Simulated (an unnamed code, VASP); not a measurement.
# WS2 (armchair WS2 ribbon N=9 bare edges): VASP beside the unnamed code, part 2 of 3

Wanted: the spread between two codes on one cell, functional and k mesh. Of the first pair: The structure shown is the start of the unnamed-code relaxation below; VASP solves that cell, so the two are compared at the walk's first step.

VASP 6.6.1 and the unnamed code.

So far: The structure; the unnamed code: relaxation, PBE.

### 3. VASP: single point, PBE, start cell, pair 1

Level of this step: PBE, zero-moment start; plane waves and PAW (W, S) (VASP).

The same cell, functional, mesh and smearing now go to VASP, with its own data sets.

Lines of VASP's logs that name or quote its potential files are left out.

The input, INCAR:

```
SYSTEM = WS2
PREC = Accurate
ENCUT = 520
EDIFF = 1E-06
NELM = 200
ISMEAR = -1
SIGMA = 0.05
LREAL = .FALSE.
ALGO = Normal
GGA = PE
NBANDS = 100
ISPIN = 2
MAGMOM = -0 0 -0 0 -0 0 -0 -0 0 0 0 -0 -0 0 0 -0 -0 0 0 0 0 0 0 0 0 0 0
LASPH = .TRUE.
LMAXMIX = 4
LORBIT = 11
LWAVE = .FALSE.
LCHARG = .FALSE.
ISIF = 2
GGA_COMPAT = .FALSE.
KPAR = 4
```

The input, POSCAR:

```
WS2
1.0
   19.7200000000      0.0000000000      0.0000000000
    0.0000000000     10.1400000000      0.0000000000
    0.0000000000      0.0000000000      5.8112831042
W S
9 18
Direct
    0.1901026369      0.5000000000      0.0313777520
    0.3377655680      0.5000000000      0.9921337331
    0.5000000000      0.5000000000      0.0012594465
    0.6622344320      0.5000000000      0.9921337331
    0.8098973631      0.5000000000      0.0313777520
    0.2521625761      0.5000000000      0.5109252030
    0.4194571501      0.5000000000      0.5004201220
    0.5805428499      0.5000000000      0.5004201220
    0.7478374239      0.5000000000      0.5109252030
    0.1714170892      0.6567846154      0.3229252415
    0.1714170892      0.3432153846      0.3229252415
    0.3362300203      0.6512177515      0.3342714449
    0.3362300203      0.3487822485      0.3342714449
    0.5000000000      0.6558639053      0.3340878366
    0.5000000000      0.3441360947      0.3340878366
    0.6637699797      0.6512177515      0.3342714449
    0.6637699797      0.3487822485      0.3342714449
    0.8285829108      0.6567846154      0.3229252415
    0.8285829108      0.3432153846      0.3229252415
    0.2587572008      0.6614617357      0.8243707825
    0.2587572008      0.3385382643      0.8243707825
    0.4194165314      0.6553944773      0.8336453264
    0.4194165314      0.3446055227      0.8336453264
    0.5805834686      0.6553944773      0.8336453264
    0.5805834686      0.3446055227      0.8336453264
    0.7412427992      0.6614617357      0.8243707825
    0.7412427992      0.3385382643      0.8243707825
```

The input, KPOINTS:

```
Automatic mesh
0
Gamma
1 1 11
0 0 0
```

The projector-augmented-wave data sets are W and S (PBE family, release 64).

Run with:

```console
$ mpirun -np 4 vasp_std
```

Numbers of over 12 decimals in the logs are rounded to 6 here.

Log:

```text
[banner, memory and clock lines left out]
running    4 mpi-ranks, on    1 nodes
 distrk:  each k-point on    1 cores,    4 groups
 distr:  one band on    1 cores,    1 groups

 POSCAR found type information on POSCAR W S
 POSCAR found :  2 types and      27 ions
|                                                                             |
|               ----> ADVICE to this user running VASP <----                  |
|                                                                             |
|     You have a (more or less) 'large supercell' and for larger cells it     |
|     might be more efficient to use real-space projection operators.         |
|     Therefore, try LREAL= Auto in the INCAR file.                           |
|     Mind: For very accurate calculation, you might also keep the            |
|     reciprocal projection scheme (i.e. LREAL=.FALSE.).                      |
|                                                                             |

 LDA part: xc-table for (Slater+PW92), standard interpolation
 POSCAR, INCAR and KPOINTS ok, starting setup
 FFT: planning ... GRIDC
 FFT: planning ... GRID_SOFT
 FFT: planning ... GRID
 WAVECAR not read
 entering main loop
       N       E                     dE             d eps       ncg     rms          rms(c)
DAV:   1     0.111338172393E+04    0.11134E+04   -0.60546E+04  2400   0.129E+03
DAV:   2    -0.576662141786E+02   -0.11710E+04   -0.11323E+04  3476   0.252E+02
DAV:   3    -0.214744560049E+03   -0.15708E+03   -0.15529E+03  2784   0.993E+01
DAV:   4    -0.221155218173E+03   -0.64107E+01   -0.63674E+01  3328   0.213E+01
DAV:   5    -0.221372465153E+03   -0.21725E+00   -0.21674E+00  3608   0.373E+00    0.704E+01
DAV:   6    -0.206559135273E+03    0.14813E+02   -0.93821E+01  3368   0.216E+01    0.335E+01
DAV:   7    -0.206977937442E+03   -0.41880E+00   -0.40701E+01  3484   0.187E+01    0.204E+01
DAV:   8    -0.204439789423E+03    0.25381E+01   -0.15329E+01  3624   0.970E+00    0.839E+00
DAV:   9    -0.203762257536E+03    0.67753E+00   -0.61488E+00  3720   0.668E+00    0.325E+00
DAV:  10    -0.203675596886E+03    0.86661E-01   -0.48888E-01  3168   0.208E+00    0.139E+00
DAV:  11    -0.203667232609E+03    0.83643E-02   -0.10540E-01  3576   0.794E-01    0.128E+00
DAV:  12    -0.203667335939E+03   -0.10333E-03   -0.19048E-02  3400   0.392E-01    0.849E-01
DAV:  13    -0.203665554575E+03    0.17814E-02   -0.13085E-02  3528   0.325E-01    0.249E-01
DAV:  14    -0.203665671888E+03   -0.11731E-03   -0.33624E-03  3416   0.179E-01    0.217E-01
[...]
DAV:  21    -0.203667260147E+03   -0.23346E-04   -0.36426E-06  2488   0.539E-03    0.105E-02
DAV:  22    -0.203667272281E+03   -0.12135E-04   -0.10072E-06  1880   0.284E-03    0.678E-03
DAV:  23    -0.203667283340E+03   -0.11059E-04   -0.14379E-06  2136   0.246E-03    0.338E-03
DAV:  24    -0.203667290534E+03   -0.71936E-05   -0.54634E-07  1856   0.190E-03    0.296E-03
DAV:  25    -0.203667292778E+03   -0.22440E-05   -0.21104E-07  1648   0.115E-03    0.222E-03
DAV:  26    -0.203667294763E+03   -0.19851E-05   -0.19710E-07  1728   0.818E-04    0.151E-03
DAV:  27    -0.203667295861E+03   -0.10975E-05   -0.22814E-07  1792   0.670E-04    0.133E-03
DAV:  28    -0.203667295991E+03   -0.13054E-06   -0.40594E-08  1632   0.392E-04
   1 F= -.20366730E+03 E0= -.20366277E+03  d E =-.904930E-02  mag=     0.0000
```

From OUTCAR (step 3):

```text
ion  position               nearest neighbor table
   1  0.190  0.500  0.031-  10 2.35  11 2.35  20 2.44  21 2.44   2 2.92   6 3.04   6 3.26
   2  0.338  0.500  0.992-  22 2.43  23 2.43  20 2.46  21 2.46  12 2.51  13 2.51   1 2.92   3 3.20
                             6 3.27   7 3.28   7 3.36   6 3.46
   3  0.500  0.500  0.001-  22 2.44  23 2.44  24 2.44  25 2.44  14 2.50  15 2.50   2 3.20   4 3.20
                             7 3.31   8 3.31   7 3.32   8 3.32
   4  0.662  0.500  0.992-  24 2.43  25 2.43  26 2.46  27 2.46  16 2.51  17 2.51   5 2.92   3 3.20
                             9 3.27   8 3.28   8 3.36   9 3.46
   5  0.810  0.500  0.031-  18 2.35  19 2.35  26 2.44  27 2.44   4 2.92   9 3.04   9 3.26
   6  0.252  0.500  0.511-  20 2.45  21 2.45  12 2.48  13 2.48  10 2.50  11 2.50   1 3.04   1 3.26
                             2 3.27   7 3.30   2 3.46
   7  0.419  0.500  0.500-  14 2.44  15 2.44  12 2.44  13 2.44  22 2.50  23 2.50   8 3.18   2 3.28
                             6 3.30   3 3.31   3 3.32   2 3.36
   8  0.581  0.500  0.500-  14 2.44  15 2.44  16 2.44  17 2.44  24 2.50  25 2.50   7 3.18   4 3.28
                             9 3.30   3 3.31   3 3.32   4 3.36
   9  0.748  0.500  0.511-  26 2.45  27 2.45  16 2.48  17 2.48  18 2.50  19 2.50   5 3.04   5 3.26
                             4 3.27   8 3.30   4 3.46
  10  0.171  0.657  0.323-   1 2.35   6 2.50
  11  0.171  0.343  0.323-   1 2.35   6 2.50
  12  0.336  0.651  0.334-   7 2.44   6 2.48   2 2.51
  13  0.336  0.349  0.334-   7 2.44   6 2.48   2 2.51
  14  0.500  0.656  0.334-   7 2.44   8 2.44   3 2.50
  15  0.500  0.344  0.334-   7 2.44   8 2.44   3 2.50
  16  0.664  0.651  0.334-   8 2.44   9 2.48   4 2.51
  17  0.664  0.349  0.334-   8 2.44   9 2.48   4 2.51
  18  0.829  0.657  0.323-   5 2.35   9 2.50
  19  0.829  0.343  0.323-   5 2.35   9 2.50
  20  0.259  0.661  0.824-   1 2.44   6 2.45   2 2.46
  21  0.259  0.339  0.824-   1 2.44   6 2.45   2 2.46
  22  0.419  0.655  0.834-   2 2.43   3 2.44   7 2.50
  23  0.419  0.345  0.834-   2 2.43   3 2.44   7 2.50
  24  0.581  0.655  0.834-   4 2.43   3 2.44   8 2.50
  25  0.581  0.345  0.834-   4 2.43   3 2.44   8 2.50
  26  0.741  0.661  0.824-   5 2.44   9 2.45   4 2.46
  27  0.741  0.339  0.824-   5 2.44   9 2.45   4 2.46

  LATTYP: Found a simple orthorhombic cell.
 ALAT       =     5.8112831042
 B/A-ratio  =     1.7448814346
 C/A-ratio  =     3.3933986086

 Subroutine GETGRP returns: Found  4 space group operations
 (whereof  4 operations were pure point group operations)

The static configuration has the point symmetry C_2v.

 Found      6 irreducible k-points:

   k-points           NKPTS =      6   k-points in BZ     NKDIM =      6   number of bands    NBANDS=    100

   dimension x,y,z NGX =   150 NGY =   80 NGZ =   48
   dimension x,y,z NGXF=   300 NGYF=  160 NGZF=   96

   ENCUT  =  520.0 eV  38.22 Ry    6.18 a.u.  36.67 18.85 10.81*2*pi/ulx,y,z

   NELECT =     162.0000    total number of electrons

 k-points in reciprocal lattice and weights: Automatic mesh
   0.00000000  0.00000000  0.00000000       0.091
   0.00000000  0.00000000  0.09090909       0.182
   0.00000000  0.00000000  0.18181818       0.182
   0.00000000  0.00000000  0.27272727       0.182
   0.00000000  0.00000000  0.36363636       0.182
   0.00000000  0.00000000  0.45454545       0.182

 average (electrostatic) potential at core
       1 -47.0393       2 -46.9407       3 -46.8711       4 -46.9407       5 -47.0393
       6 -46.9112       7 -46.8901       8 -46.8901       9 -46.9112      10 -91.7059
      11 -91.7059      12 -92.2936      13 -92.2936      14 -92.3816      15 -92.3816
      16 -92.2936      17 -92.2936      18 -91.7059      19 -91.7059      20 -92.4236
      21 -92.4236      22 -92.3963      23 -92.3963      24 -92.3963      25 -92.3963
      26 -92.4236      27 -92.4236

 E-fermi :  -0.4716

 spin component 1
 k-point     1 :       0.0000    0.0000    0.0000
  band No.  band energies     occupation
    ...
     77      -1.2430      1.00000
     78      -1.2255      1.00000
     79      -1.0085      0.99998
     80      -0.8347      0.99930
     81      -0.6966      0.98903
     82      -0.2784      0.02056
     83      -0.2215      0.00669
     84      -0.1349      0.00119
     85      -0.1231      0.00094
     86       0.6565      0.00000
    ...

 k-point     2 :       0.0000    0.0000    0.0909
  band No.  band energies     occupation
    ...
     77      -1.2357      1.00000
     78      -1.2086      1.00000
     79      -1.0247      0.99998
     80      -0.8320      0.99926
     81      -0.7025      0.99023
     82      -0.2496      0.01168
     83      -0.1942      0.00388
     84      -0.1288      0.00105
     85      -0.1218      0.00092
     86       0.6753      0.00000
    ...

 k-point     3 :       0.0000    0.0000    0.1818
  band No.  band energies     occupation
    ...
     77      -1.2124      1.00000
     78      -1.1723      1.00000
     79      -1.0904      1.00000
[...]
83      -0.1013      0.00061
     84      -0.0069      0.00009
     85       0.0310      0.00004
     86       0.5241      0.00000
    ...

 k-point     5 :       0.0000    0.0000    0.3636
  band No.  band energies     occupation
    ...
     77      -1.3835      1.00000
     78      -1.1434      1.00000
     79      -1.1202      1.00000
     80      -0.7896      0.99827
     81      -0.7537      0.99647
     82      -0.1034      0.00063
     83      -0.0947      0.00053
     84       0.1295      0.00001
     85       0.1530      0.00000
     86       0.4039      0.00000
    ...

 k-point     6 :       0.0000    0.0000    0.4545
  band No.  band energies     occupation
    ...
     77      -1.5303      1.00000
     78      -1.1213      1.00000
     79      -1.1123      1.00000
     80      -0.7748      0.99768
     81      -0.7523      0.99637
     82      -0.0991      0.00058
     83      -0.0939      0.00052
     84       0.2016      0.00000
     85       0.2050      0.00000
     86       0.3379      0.00000
    ...

 spin component 2
 k-point     1 :       0.0000    0.0000    0.0000
  band No.  band energies     occupation
    ...
     77      -1.2430      1.00000
     78      -1.2255      1.00000
     79      -1.0085      0.99998
     80      -0.8347      0.99930
     81      -0.6966      0.98903
     82      -0.2784      0.02056
     83      -0.2215      0.00669
     84      -0.1349      0.00119
     85      -0.1231      0.00094
     86       0.6565      0.00000
    ...

  Total      -16.3841658    -19.6570982    -45.4764718      0.0000000      0.0000000      0.0000000
  in kB      -22.5900929    -27.1027333    -62.7018633      0.0000000      0.0000000      0.0000000
  external PRESSURE =     -37.4648965 kB  Pullay stress =       0.0000000 kB

  energy-cutoff  :      520.00
  volume of cell :     1162.03
      direct lattice vectors                 reciprocal lattice vectors
    19.720000000  0.000000000  0.000000000     0.050709939  0.000000000  0.000000000
     0.000000000 10.140000000  0.000000000     0.000000000  0.098619329  0.000000000
     0.000000000  0.000000000  5.811283104     0.000000000  0.000000000  0.172079037

 POSITION                                       TOTAL-FORCE (eV/Angst)
 -----------------------------------------------------------------------------------
      3.74882      5.07000      0.18235         0.660816     -0.000000      1.192149
      6.66074      5.07000      5.76557        -0.097999     -0.000000      0.234297
      9.86000      5.07000      0.00732        -0.000000     -0.000000      0.290955
     13.05926      5.07000      5.76557         0.097999     -0.000000      0.234297
     15.97118      5.07000      0.18235        -0.660816     -0.000000      1.192149
      4.97265      5.07000      2.96913        -0.066959     -0.000000      0.113457
      8.27169      5.07000      2.90808         0.017891     -0.000000      0.245131
     11.44831      5.07000      2.90808        -0.017891     -0.000000      0.245131
     14.74735      5.07000      2.96913         0.066959     -0.000000      0.113457
      3.38034      6.65980      1.87661         0.503563     -0.786099     -0.516970
      3.38034      3.48020      1.87661         0.503563      0.786099     -0.516970
      6.63046      6.60335      1.94255        -0.028246     -0.643905     -0.125852
      6.63046      3.53665      1.94255        -0.028246      0.643905     -0.125852
      9.86000      6.65046      1.94148        -0.000000     -0.659481     -0.106309
      9.86000      3.48954      1.94148        -0.000000      0.659481     -0.106309
     13.08954      6.60335      1.94255         0.028246     -0.643905     -0.125852
     13.08954      3.53665      1.94255         0.028246      0.643905     -0.125852
     16.33966      6.65980      1.87661        -0.503563     -0.786099     -0.516970
     16.33966      3.48020      1.87661        -0.503563      0.786099     -0.516970
      5.10269      6.70722      4.79065        -0.186805     -0.709810     -0.134969
      5.10269      3.43278      4.79065        -0.186805      0.709810     -0.134969
      8.27089      6.64570      4.84455         0.030263     -0.653170     -0.134311
      8.27089      3.49430      4.84455         0.030263      0.653170     -0.134311
     11.44911      6.64570      4.84455        -0.030263     -0.653170     -0.134311
     11.44911      3.49430      4.84455        -0.030263      0.653170     -0.134311
     14.61731      6.70722      4.79065         0.186805     -0.709810     -0.134969
     14.61731      3.43278      4.79065         0.186805      0.709810     -0.134969
 -----------------------------------------------------------------------------------
    total drift:                                0.000000     -0.000000      0.001580

  FREE ENERGIE OF THE ION-ELECTRON SYSTEM (eV)
  ---------------------------------------------------
  free  energy   TOTEN  =      -203.6672959912 eV

  energy  without entropy=     -203.6582466928  energy(sigma->0) =     -203.66277134

 total charge
# of ion       s       p       d       tot
------------------------------------------
    1        0.560   0.538   3.997   5.095
    2        0.538   0.637   4.083   5.259
    3        0.538   0.635   4.094   5.266
    4        0.538   0.637   4.083   5.259
    5        0.560   0.538   3.997   5.095
    6        0.528   0.604   4.016   5.149
    7        0.535   0.630   4.082   5.247
    8        0.535   0.630   4.082   5.247
    9        0.528   0.604   4.016   5.149
   10        1.356   2.319   0.000   3.675
   11        1.356   2.319   0.000   3.675
   12        1.359   2.322   0.000   3.681
   13        1.359   2.322   0.000   3.681
   14        1.358   2.329   0.000   3.687
   15        1.358   2.329   0.000   3.687
   16        1.359   2.322   0.000   3.681
   17        1.359   2.322   0.000   3.681
   18        1.356   2.319   0.000   3.675
   19        1.356   2.319   0.000   3.675
   20        1.359   2.327   0.000   3.686
   21        1.359   2.327   0.000   3.686
   22        1.358   2.330   0.000   3.689
   23        1.358   2.330   0.000   3.689
   24        1.358   2.330   0.000   3.689
   25        1.358   2.330   0.000   3.689
   26        1.359   2.327   0.000   3.686
   27        1.359   2.327   0.000   3.686
--------------------------------------------------
tot         29.304  47.306  36.451 113.060

 magnetization (x)
# of ion       s       p       d       tot
------------------------------------------
    1        0.000   0.000  -0.000  -0.000
    2       -0.000  -0.000  -0.000  -0.000
    3       -0.000  -0.000  -0.000  -0.000
    4       -0.000  -0.000  -0.000  -0.000
    5        0.000   0.000  -0.000  -0.000
    6        0.000   0.000   0.000   0.000
    7        0.000   0.000   0.000   0.000
    8        0.000   0.000   0.000   0.000
    9        0.000   0.000   0.000   0.000
   10       -0.000  -0.000   0.000  -0.000
   11       -0.000  -0.000   0.000  -0.000
   12       -0.000  -0.000   0.000  -0.000
   13       -0.000  -0.000   0.000  -0.000
   14       -0.000  -0.000   0.000  -0.000
   15       -0.000  -0.000   0.000  -0.000
   16       -0.000  -0.000   0.000  -0.000
   17       -0.000  -0.000   0.000  -0.000
   18       -0.000  -0.000   0.000  -0.000
   19       -0.000  -0.000   0.000  -0.000
   20       -0.000  -0.000   0.000  -0.000
   21       -0.000  -0.000   0.000  -0.000
   22       -0.000   0.000   0.000   0.000
   23       -0.000   0.000   0.000   0.000
   24       -0.000   0.000   0.000   0.000
   25       -0.000   0.000   0.000   0.000
   26       -0.000  -0.000   0.000  -0.000
   27       -0.000  -0.000   0.000  -0.000
--------------------------------------------------
tot         -0.000  -0.000   0.000  -0.000

[... 2 further parts left out ...]
```

This run allows spin, but its moments start at zero, where symmetry between the spins tends to hold them, although W can carry a moment. The data set W keeps the semicore shell frozen, which is cheaper and a little less accurate.

### 4. Side by side

Known differences besides the potentials themselves: the data sets hold 234 valence electrons in the unnamed code (on its default PAW (the set named soft_2) files) and 162 in VASP; the cutoff is 420 eV in the unnamed code and 520 eV in VASP. Total energies have different zeros and are not compared.

Forces on 8 of the 27 atoms, those with the largest forces and the largest differences (eV/Å; atoms numbered as in POSCAR):

```csv
atom,"unnamed code x, y, z","VASP x, y, z"
W1,"0.562, 0.000, 1.163","0.661, 0.000, 1.192"
W5,"-0.562, 0.000, 1.163","-0.661, 0.000, 1.192"
S10,"0.469, -0.734, -0.505","0.504, -0.786, -0.517"
S11,"0.469, 0.734, -0.505","0.504, 0.786, -0.517"
S13,"-0.020, 0.562, -0.124","-0.028, 0.644, -0.126"
S18,"-0.469, -0.734, -0.505","-0.504, -0.786, -0.517"
S19,"-0.469, 0.734, -0.505","-0.504, 0.786, -0.517"
S21,"-0.191, 0.640, -0.136","-0.187, 0.710, -0.135"
```

The forces differ by 39 meV/Å r.m.s., which is 9.0 % of the r.m.s. force of 0.434 eV/Å (both taken over all components). Moments aren't recorded for both runs of this pair, so they may hold unlike magnetic states.

### 5. The unnamed code: relaxation, PBE

This run makes the geometry at which the two programs are then compared.

The structure compared here is the end of the unnamed-code relaxation.

This is the run of step 2 again, met here at its other cell.

[end of part 2 of 3]

[Lines on the potential files, build, host, timing and source positions are cut from VASP's logs without a mark.]

[Logs are printed without paths, hosts, clocks, repeated set-up lines and the standing remarks that a program may print on its own settings, such as how far it seeks lower states.]

[Hosts, paths, dates, database ids (printed as entryN), source tags and the programs' standing remarks are cut or masked in the printed files.]

[VASP runs that did not converge can be left out without a line of their own.]
